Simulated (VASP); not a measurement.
# ZnCd2S2O in VASP: single point with PBEsol

Aim: the single point of ZnCd2S2O with PBEsol.

All numbers are computed with VASP 6.6.1; they aren't measurements. Logs are shortened: lines on timing, memory, paths and dates and some standing lists are left out, and cuts for length are marked.

**1. The cell of the first run**

The typed cell holds 6 atoms: a = 3.566 Å, b = 3.566 Å, c = 8.699 Å, α = 90.00°, β = 90.00°, γ = 60.00°.

**2. Single point, PBEsol**

Contents of INCAR:

```
SYSTEM = ZnCd2S2O
PREC = Accurate
ENCUT = 520
EDIFF = 1E-7
ISMEAR = -1
SIGMA = 0.03
LREAL = .False.
LASPH = .True.
NELM = 60
ALGO = Normal
ISIF = 2
LWAVE = .False.
LCHARG = .False.
GGA = PS
NBANDS = 36
```

Contents of KPOINTS:

```
Automatic mesh
0
Gamma
  10 10 4
  0 0 0
```

Contents of POSCAR:

```
ZnCd2S2O
1.0
    3.0877003968     -1.7828392945      0.0379379261
    3.0877003968      1.7828392945      0.0379379261
   -0.1059990140      0.0000000000      8.6983439161
Cd Zn S O
2 1 2 1
Direct
    0.1666485683      0.1666485683      0.8544023930
    0.8333514317      0.8333514317      0.1455976070
    0.5000000000      0.5000000000      0.5000000000
    0.1667205680      0.1667205680      0.3379971228
    0.8332794320      0.8332794320      0.6620028772
    0.5000000000      0.5000000000      0.0000000000
```

Potentials or basis: VASP PAW PBE potentials, release 64 (Cd, Zn, S, O).

Command:

```
cat potpaw_PBE.64/Cd/POTCAR potpaw_PBE.64/Zn/POTCAR potpaw_PBE.64/S/POTCAR potpaw_PBE.64/O/POTCAR > POTCAR
mpirun -np 1 vasp_std > vasp.out
```

OUTCAR:

```text
SYSTEM = ZnCd2S2O
   PREC = Accurate
   ENCUT = 520
   EDIFF = 1E-7
   ISMEAR = -1
   LREAL = .False.
   LASPH = .True.
   NELM = 60
   ISIF = 2
   GGA = PS

 ion  position               nearest neighbor table
   1  0.167  0.167  0.854-   6 2.42   6 2.42   6 2.42   5 2.65   5 2.65   5 2.65   2 3.26   2 3.26
                             2 3.26
   2  0.833  0.833  0.146-   6 2.42   6 2.42   6 2.42   4 2.65   4 2.65   4 2.65   1 3.26   1 3.26
                             1 3.26
   3  0.500  0.500  0.500-   4 2.49   5 2.49   4 2.49   4 2.49   5 2.49   5 2.49
   4  0.167  0.167  0.338-   3 2.49   3 2.49   3 2.49   2 2.65   2 2.65   2 2.65
   5  0.833  0.833  0.662-   3 2.49   3 2.49   3 2.49   1 2.65   1 2.65   1 2.65
   6  0.500  0.500  0.000-   1 2.42   1 2.42   2 2.42   2 2.42   1 2.42   2 2.42

  LATTYP: Found a base centered monoclinic cell.
 ALAT       =     6.1758669113
 B/A-ratio  =     0.5773567728
 C/A-ratio  =     1.4085455330
 COS(beta)  =    -0.0001006605

  Lattice vectors:

 A1 = (  -3.0877003968,   1.7828392945,  -0.0379379261)
 A2 = (  -3.0877003968,  -1.7828392945,  -0.0379379261)
 A3 = (  -0.1059990140,   0.0000000000,   8.6983439161)

Analysis of symmetry for initial positions (statically):
=====================================================================
 Subroutine PRICEL returns:
 Original cell was already a primitive cell.

 Routine SETGRP: Setting up the symmetry group for a
 base centered monoclinic supercell.

 Subroutine GETGRP returns: Found  4 space group operations
 (whereof  4 operations were pure point group operations)
 out of a pool of  4 trial point group operations.

The static configuration has the point symmetry C_2h.

Analysis of symmetry for dynamics (positions and initial velocities):
=====================================================================
 Subroutine PRICEL returns:
 Original cell was already a primitive cell.

 Routine SETGRP: Setting up the symmetry group for a
 base centered monoclinic supercell.

 Subroutine GETGRP returns: Found  4 space group operations
 (whereof  4 operations were pure point group operations)
 out of a pool of  4 trial point group operations.

The dynamic configuration has the point symmetry C_2h.

 Subroutine INISYM returns: Found  4 space group operations
 (whereof  4 operations are pure point group operations),
 and found     1 'primitive' translations

----------------------------------------------------------------------------------------

                                     Primitive cell

  volume of cell :      95.7809

  direct lattice vectors                    reciprocal lattice vectors
     3.087700397 -1.782839295  0.037937926     0.161908567 -0.280451526  0.001973036
     3.087700397  1.782839295  0.037937926     0.161908567  0.280451526  0.001973036
    -0.105999014  0.000000000  8.698343916    -0.001412332  0.000000000  0.114947202

  length of vectors
     3.565648465  3.565648465  8.698989750     0.323838440  0.323838440  0.114955878

  position of ions in fractional coordinates (direct lattice)
     0.166648568  0.166648568  0.854402393
     0.833351432  0.833351432  0.145597607
     0.500000000  0.500000000  0.500000000
     0.166720568  0.166720568  0.337997123
     0.833279432  0.833279432  0.662002877
     0.500000000  0.500000000  1.000000000

  ion indices of the primitive-cell ions
   primitive index   ion index
                 1           1
                 2           2
                 3           3
                 4           4
                 5           5
                 6           6

----------------------------------------------------------------------------------------

 KPOINTS: Automatic mesh

Automatic generation of k-mesh.
 Grid dimensions read from file:
 generate k-points for:   10   10    4

 Generating k-lattice:

  Cartesian coordinates                     Fractional coordinates (reciprocal lattice)
     0.016190857 -0.028045153  0.000197304     0.100000000 -0.000000000  0.000000000
     0.016190857  0.028045153  0.000197304    -0.000000000  0.100000000  0.000000000
    -0.000353083  0.000000000  0.028736800    -0.000000000 -0.000000000  0.250000000

  Length of vectors
     0.032383844  0.032383844  0.028738970

  Shift w.r.t. Gamma in fractional coordinates (k-lattice)
     0.000000000  0.000000000  0.000000000

 Subroutine IBZKPT returns following result:
 ===========================================

 Found    117 irreducible k-points:

 Following reciprocal coordinates:
            Coordinates               Weight
  0.000000  0.000000  0.000000      1.000000
  0.100000 -0.000000  0.000000      4.000000
  0.200000 -0.000000  0.000000      4.000000
  0.300000 -0.000000  0.000000      4.000000
  0.400000 -0.000000  0.000000      4.000000
  0.500000 -0.000000  0.000000      2.000000
[... 16 lines left out ...]
  0.300000  0.300000  0.000000      2.000000
  0.400000  0.300000  0.000000      4.000000
 [... further k-points ...]
   k-points           NKPTS =    117   k-points in BZ     NKDIM =    117   number of bands    NBANDS=     36
   number of dos      NEDOS =    301   number of ions     NIONS =      6
   total plane-waves  NPLWV =  54880
   dimension x,y,z NGX =    28 NGY =   28 NGZ =   70
   dimension x,y,z NGXF=    56 NGYF=   56 NGZF=  140
   ions per type =               2   1   2   1
   NGX,Y,Z   is equivalent  to a cutoff of  13.05, 13.05, 13.38 a.u.
   NGXF,Y,Z  is equivalent  to a cutoff of  26.11, 26.11, 26.76 a.u.
 SYSTEM =  ZnCd2S2O
   PREC   = accura    normal or accurate (medium, high low for compatibility)
   ISTART =      0    job   : 0-new  1-cont  2-samecut
   ICHARG =      2    charge: 1-file 2-atom 10-const
   ISPIN  =      1    spin polarized calculation?
   LNONCOLLINEAR =      F non collinear calculations
   LSORBIT =      F    spin-orbit coupling
   LASPH  =      T    aspherical Exc in radial PAW
   ENCUT  =  520.0 eV  38.22 Ry    6.18 a.u.   6.63  6.63 16.17*2*pi/ulx,y,z
   NELM   =     60;   NELMIN=  2; NELMDL= -5     # of ELM steps
   EDIFF  = 0.1E-06   stopping-criterion for ELM
   LREAL  =      F    real-space projection
   EDIFFG = 0.1E-05   stopping-criterion for IOM
   NSW    =      0    number of steps for IOM
   IBRION =     -1    ionic relax: 0-MD 1-quasi-New 2-CG
   NFREE  =      0    steps in history (QN), initial steepest desc. (CG)
   ISIF   =      2    stress and relaxation
   ISYM   =      2    0-nonsym 1-usesym 2-fastsym
   POTIM  = 0.5000    time-step for ionic-motion
   TEBEG  =    0.0;   TEEND  =   0.0 temperature during run
   PSTRESS=    0.0 pullay stress
   NELECT =      54.0000    total number of electrons
   NUPDOWN=      -1.0000    fix difference up-down
   EMIN   =  10.00;   EMAX   =-10.00  energy-range for DOS
   EFERMI =   0.00;   METHOD = LEGACY
   ISMEAR =    -1;   SIGMA  =   0.03  broadening in eV -4-tet -1-fermi 0-gaus
   EFERMI_NEDOS =   21; number of points for ismear=-14 and -15
   IALGO  =     38    algorithm
   IMIX   =      4    mixing-type and parameters
     AMIX     =   0.40;   BMIX     =  1.00
     AMIX_MAG =   1.60;   BMIX_MAG =  1.00
  volume/ion in A,a.u.               =      15.96       107.73
  Fermi-wavevector in a.u.,A,eV,Ry     =   1.352425  2.555712 24.885772  1.829053
  Thomas-Fermi vector in A             =   2.479765
   LORBIT       =      0    0 simple, 1 ext, 2 COOP (PROOUT), +10 PAW based schemes
   GGA     = PS    functional components
   LHFCALC =     F    Hartree Fock is set to
   AEXX    =    0.0000 exact exchange contribution
   IVDW    =     0    specifies the selected vdW correction
   LEPSILON=     F    determine dielectric tensor
   LRPA    =     F    only Hartree local field effects (RPA)
 non-spin polarized calculation
  energy-cutoff  :      520.00
  volume of cell :       95.78
 maximum number of plane-waves:      2624
   NGX = 13   NGY = 13   NGZ = 33

 number of electron      54.0000014 magnetization

 Free energy of the ion-electron system (eV)
  ---------------------------------------------------
  ext. energy  EPLUGINS =         0.00000000
  ---------------------------------------------------
  free energy    TOTEN  =       -21.90715732 eV

  energy without entropy =      -21.90649705  energy(sigma->0) =      -21.90682719

 E-fermi :   3.6934     XC(G=0): -11.3199

 val. band max:        3.6129366594   @ k =   0.1000  -0.0000   0.0000
 cond. band min:       4.0029378708   @ k =   0.1000   0.1000   0.0000
 fundamental gap:      0.3900012114
 Fermi energy:         3.6933834303

 k-point     1 :       0.0000    0.0000    0.0000
  band No.  band energies     occupation
      1     -13.8558      2.00000
      2     -10.0759      2.00000
      3      -9.1185      2.00000
      4      -4.6743      2.00000
      5      -4.6302      2.00000
      6      -4.6298      2.00000
[... 28 lines left out ...]
     35      11.9187      0.00000
     36      11.9200      0.00000

 k-point     2 :       0.1000   -0.0000    0.0000
  band No.  band energies     occupation
      1     -13.8324      2.00000
      2      -9.9860      2.00000
      3      -9.0602      2.00000
      4      -4.6491      2.00000
      5      -4.6263      2.00000
      6      -4.6032      2.00000
[... 28 lines left out ...]
     35      12.1849      0.00000
     36      12.1924      0.00000

 k-point     3 :       0.2000   -0.0000    0.0000
  band No.  band energies     occupation
      1     -13.7716      2.00000
      2      -9.7284      2.00000
      3      -8.9052      2.00000
      4      -4.6290      2.00000
      5      -4.5585      2.00000
      6      -4.5204      2.00000
[... 28 lines left out ...]
     35      11.6971      0.00000
     36      11.9986      0.00000
[... 742 lines left out ...]
 k-point    23 :       0.3000    0.3000    0.0000
  band No.  band energies     occupation
      1     -13.6977      2.00000
      2      -9.3483      2.00000
      3      -8.7139      2.00000
      4      -4.5788      2.00000
      5      -4.5663      2.00000
      6      -4.4986      2.00000
[... 28 lines left out ...]
     35      10.9451      0.00000
     36      12.3463      0.00000

 k-point    24 :       0.4000    0.3000    0.0000
  band No.  band energies     occupation
      1     -13.6574      2.00000
      2      -9.0944      2.00000
      3      -8.6138      2.00000
      4      -4.5722      2.00000
      5      -4.5359      2.00000
      6      -4.5038      2.00000
[... 28 lines left out ...]
     35      11.7765      0.00000
     36      12.2024      0.00000

 [... further k-points ...]
[... 5 lines left out ...]
  --------------------------------------------------------------------------------------
  -------------------------------------------------------------------------------------
  Total        0.4094320      0.4093973      0.3675493      0.0000000      0.0000000     -0.0020476
  in kB        6.8487825      6.8482036      6.1481899      0.0000000      0.0000000     -0.0342515
  external PRESSURE =       6.6150586 kB  Pullay stress =       0.0000000 kB

 VOLUME and BASIS-vectors are now :
 -----------------------------------------------------------------------------
  energy-cutoff  :      520.00
  volume of cell :       95.78
      direct lattice vectors                 reciprocal lattice vectors
     3.087700397 -1.782839295  0.037937926     0.161908567 -0.280451526  0.001973036
     3.087700397  1.782839295  0.037937926     0.161908567  0.280451526  0.001973036
    -0.105999014  0.000000000  8.698343916    -0.001412332  0.000000000  0.114947202

 POSITION                                       TOTAL-FORCE (eV/Angst)
 -----------------------------------------------------------------------------------
      0.93856      0.00000      7.44453         0.000229      0.000000     -0.021470
      5.13085      0.00000      1.32969        -0.000229      0.000000      0.021470
      3.03470      0.00000      4.38711        -0.000000      0.000000      0.000000
      0.99374      0.00000      2.95267        -0.000820      0.000000      0.034027
      5.07566      0.00000      5.82155         0.000820      0.000000     -0.034027
      3.08770      0.00000      0.03794        -0.000000      0.000000      0.000000
 -----------------------------------------------------------------------------------
    total drift:                                0.000000     -0.000000     -0.000000

  FREE ENERGIE OF THE ION-ELECTRON SYSTEM (eV)
  ---------------------------------------------------
  free  energy   TOTEN  =       -21.9071573236 eV

  energy  without entropy=      -21.9064970540  energy(sigma->0) =      -21.90682719
```

Run time: 3.2 min. Hardware: 1 thread of Intel Xeon 6975P-C (Granite Rapids), shared host; peak memory 0.51 GiB.

What came out:

| Property | Result |
| --- | --- |
| Free energy | -21.9072 eV |
| Pressure | 0.7 GPa |
| Largest force | 0.034 eV/Å |
| Band gap on the k mesh | zero (band 27 reaches 3.61 eV, above the bottom of band 28 at 3.53 eV) |

Forces on the atoms (eV/Å):
```
Cd   0.000  0.000 -0.021
Cd   0.000  0.000  0.021
Zn   0.000  0.000  0.000
S   -0.001  0.000  0.034
S    0.001  0.000 -0.034
O    0.000  0.000  0.000
```

Caveat: the PAW data sets were made with another functional, which shifts forces and pressure a little.
